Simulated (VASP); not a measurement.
All values below come from SCAN meta-GGA, VASP's PBE PAW potentials (set 64) (plane waves; VASP 6.6.1).

The input files of a VASP run:

File KPOINTS:
```
Regular mesh
0
Gamma
  7 7 7
```

**INCAR**
```
SYSTEM = Mg2Ge
PREC = Accurate
ENCUT = 400
EDIFF = 1E-7
NELM = 100
ALGO = Normal
LREAL = .FALSE.
LASPH = .TRUE.
ISMEAR = -5
METAGGA = SCAN
LMIXTAU = .TRUE.
LMAXMIX = 4
LWAVE = .FALSE.
LCHARG = .FALSE.
LORBIT = 11
NEDOS = 601
ISIF = 2
LEFG = .TRUE.
```

POSCAR:
```
Mg2Ge
1
   -0.0000000000     3.1682680230     3.1682680230
    3.1682680230    -0.0000000000     3.1682680230
    3.1682680230     3.1682680230     0.0000000000
Ge Mg
1 2
Direct
  0.0000000000   0.0000000000   0.0000000000
  0.2500000000   0.2500000000   0.2500000000
  0.7500000000   0.7500000000   0.7500000000
```

### KPOINTS_OPT
```
k-points along high-symmetry lines
10
Line-mode
Reciprocal
  0.000000   0.000000   0.000000 ! GAMMA
  0.500000   0.000000   0.500000 ! X

  0.500000   0.000000   0.500000 ! X
  0.625000   0.250000   0.625000 ! U

  0.375000   0.375000   0.750000 ! K
  0.000000   0.000000   0.000000 ! GAMMA

  0.000000   0.000000   0.000000 ! GAMMA
  0.500000   0.500000   0.500000 ! L

  0.500000   0.500000   0.500000 ! L
  0.500000   0.250000   0.750000 ! W

  0.500000   0.250000   0.750000 ! W
  0.500000   0.000000   0.500000 ! X
```

POTCAR, in this order: Ge_d Mg (PBE.64 set). Program: vasp_std.

Output of the run:

File OSZICAR:
```
       N       E                     dE             d eps       ncg     rms          rms(c)
DAV:   1     0.547244557507E+02    0.54724E+02   -0.84195E+03   545   0.211E+03
DAV:   2    -0.225199331484E+02   -0.77244E+02   -0.75197E+02   540   0.404E+02
DAV:   3    -0.317532174169E+02   -0.92333E+01   -0.92046E+01   645   0.986E+01
DAV:   4    -0.320013460368E+02   -0.24813E+00   -0.24809E+00   600   0.171E+01
DAV:   5    -0.320068747259E+02   -0.55287E-02   -0.55286E-02   695   0.270E+00    0.351E+00
DAV:   6    -0.300705557350E+02    0.19363E+01   -0.11724E+00   600   0.695E+00    0.176E+00
DAV:   7    -0.304047728743E+02   -0.33422E+00   -0.49170E-01   630   0.505E+00    0.692E-01
DAV:   8    -0.304528079570E+02   -0.48035E-01   -0.27928E-01   560   0.827E+00    0.303E-01
DAV:   9    -0.298765249138E+02    0.57628E+00   -0.35405E-01   520   0.682E+00    0.334E-01
DAV:  10    -0.299336014135E+02   -0.57076E-01   -0.14487E-01   530   0.427E+00    0.127E-01
DAV:  11    -0.299673924866E+02   -0.33791E-01   -0.21995E-02   530   0.168E+00    0.132E-01
DAV:  12    -0.299290140307E+02    0.38378E-01   -0.17581E-02   530   0.188E+00    0.652E-02
DAV:  13    -0.299181023807E+02    0.10912E-01   -0.12006E-01   520   0.401E+00    0.150E-01
DAV:  14    -0.299071043741E+02    0.10998E-01   -0.59263E-03   610   0.617E-01    0.164E-01
DAV:  15    -0.298941568712E+02    0.12948E-01   -0.23011E-03   530   0.492E-01    0.182E-01
DAV:  16    -0.298431907066E+02    0.50966E-01   -0.23044E-02   520   0.153E+00    0.252E-01
DAV:  17    -0.298720336268E+02   -0.28843E-01   -0.58848E-03   520   0.724E-01    0.228E-01
DAV:  18    -0.298719318693E+02    0.10176E-03   -0.77460E-05   680   0.775E-02    0.227E-01
DAV:  19    -0.299231812065E+02   -0.51249E-01   -0.45469E-02   520   0.206E+00    0.101E-01
DAV:  20    -0.299307978332E+02   -0.76166E-02   -0.96834E-03   620   0.906E-01    0.292E-02
DAV:  21    -0.299306791334E+02    0.11870E-03   -0.12837E-03   550   0.304E-01    0.573E-02
DAV:  22    -0.299327830582E+02   -0.21039E-02   -0.98394E-04   520   0.332E-01    0.824E-02
DAV:  23    -0.299340952083E+02   -0.13122E-02   -0.50271E-04   560   0.256E-01    0.995E-02
DAV:  24    -0.299342912547E+02   -0.19605E-03   -0.20586E-05   635   0.415E-02    0.959E-02
DAV:  25    -0.299344206897E+02   -0.12943E-03   -0.14872E-03   580   0.314E-01    0.449E-02
DAV:  26    -0.299346309948E+02   -0.21031E-03   -0.38129E-04   590   0.139E-01    0.438E-02
DAV:  27    -0.299346454838E+02   -0.14489E-04   -0.87645E-06   585   0.243E-02    0.463E-02
DAV:  28    -0.299346624431E+02   -0.16959E-04   -0.10037E-05   520   0.283E-02    0.445E-02
DAV:  29    -0.299345673487E+02    0.95094E-04   -0.72026E-05   520   0.112E-01    0.417E-02
DAV:  30    -0.299354394727E+02   -0.87212E-03   -0.11201E-03   520   0.287E-01    0.974E-02
DAV:  31    -0.299351794932E+02    0.25998E-03   -0.14505E-04   620   0.921E-02    0.110E-01
DAV:  32    -0.299351707566E+02    0.87366E-05   -0.31703E-06   570   0.214E-02    0.107E-01
DAV:  33    -0.299352096490E+02   -0.38892E-04   -0.87230E-06   520   0.397E-02    0.993E-02
DAV:  34    -0.299351891303E+02    0.20519E-04   -0.42064E-05   520   0.854E-02    0.878E-02
DAV:  35    -0.299352679506E+02   -0.78820E-04   -0.40595E-05   520   0.102E-01    0.720E-02
DAV:  36    -0.299356339680E+02   -0.36602E-03   -0.15991E-04   520   0.130E-01    0.496E-02
DAV:  37    -0.299355516949E+02    0.82273E-04   -0.11787E-04   540   0.900E-02    0.349E-02
DAV:  38    -0.299357509466E+02   -0.19925E-03   -0.10976E-04   520   0.923E-02    0.218E-02
DAV:  39    -0.299357244046E+02    0.26542E-04   -0.16356E-05   595   0.379E-02    0.173E-02
DAV:  40    -0.299356893486E+02    0.35056E-04   -0.15564E-05   540   0.326E-02    0.116E-02
DAV:  41    -0.299356918552E+02   -0.25066E-05   -0.13411E-05   600   0.354E-02    0.562E-03
DAV:  42    -0.299356447629E+02    0.47092E-04   -0.58820E-06   525   0.215E-02    0.325E-03
DAV:  43    -0.299356589480E+02   -0.14185E-04   -0.12661E-06   665   0.111E-02    0.156E-03
DAV:  44    -0.299356369357E+02    0.22012E-04   -0.69000E-07   520   0.794E-03    0.901E-04
DAV:  45    -0.299356424977E+02   -0.55620E-05   -0.11204E-07   395   0.349E-03    0.544E-04
DAV:  46    -0.299356386318E+02    0.38659E-05   -0.36684E-08   320   0.179E-03    0.477E-04
DAV:  47    -0.299356393555E+02   -0.72375E-06   -0.18583E-08   260   0.126E-03    0.308E-04
DAV:  48    -0.299356388019E+02    0.55364E-06   -0.10229E-08   260   0.830E-04    0.211E-04
DAV:  49    -0.299356381888E+02    0.61308E-06   -0.20099E-09   260   0.453E-04    0.152E-04
DAV:  50    -0.299356381598E+02    0.28995E-07   -0.10522E-09   260   0.271E-04
   1 F= -.29935638E+02 E0= -.29935638E+02  d E =0.000000E+00
       N       E                     dE             ncg
       N       E                     dE             ncg
       N       E                     dE             ncg
```

**OUTCAR**
```
------------------------ aborting loop because EDIFF is reached ----------------------------------------
  FORCE on cell =-STRESS in cart. coord.  units (eV):
  Direction    XX          YY          ZZ          XY          YZ          ZX
  --------------------------------------------------------------------------------------
  Total        0.0172778      0.0172778      0.0172778     -0.0000000      0.0000000     -0.0000000
  in kB        0.4352133      0.4352133      0.4352133     -0.0000000      0.0000000     -0.0000000
  external PRESSURE =       0.4352133 kB  Pullay stress =       0.0000000 kB
  volume of cell :       63.61
      direct lattice vectors                 reciprocal lattice vectors
     0.000000000  3.168268023  3.168268023    -0.157814931  0.157814931  0.157814931
     3.168268023  0.000000000  3.168268023     0.157814931 -0.157814931  0.157814931
     3.168268023  3.168268023  0.000000000     0.157814931  0.157814931 -0.157814931
 POSITION                                       TOTAL-FORCE (eV/Angst)
 -----------------------------------------------------------------------------------
      0.00000      0.00000      0.00000        -0.000000     -0.000000     -0.000000
      1.58413      1.58413      1.58413        -0.000000     -0.000000     -0.000000
      4.75240      4.75240      4.75240         0.000000      0.000000      0.000000
 -----------------------------------------------------------------------------------
    total drift:                                0.000000     -0.000000     -0.000000
  FREE ENERGIE OF THE ION-ELECTRON SYSTEM (eV)
  ---------------------------------------------------
  free  energy   TOTEN  =       -29.9356381598 eV

  energy  without entropy=      -29.9356381598  energy(sigma->0) =      -29.93563816

 total charge

# of ion       s       p       d       tot
------------------------------------------
    1        1.096   1.437   9.961  12.494
    2        0.172   0.143   0.024   0.338
    3        0.172   0.143   0.024   0.338
--------------------------------------------------
tot          1.441   1.722  10.008  13.171
```
(Selected blocks of OUTCAR.)

The structure comes from a measured Mg2Ge entry (Fm-3m) of the Crystallography Open Database, whose conditions weren't checked. It was relaxed first.
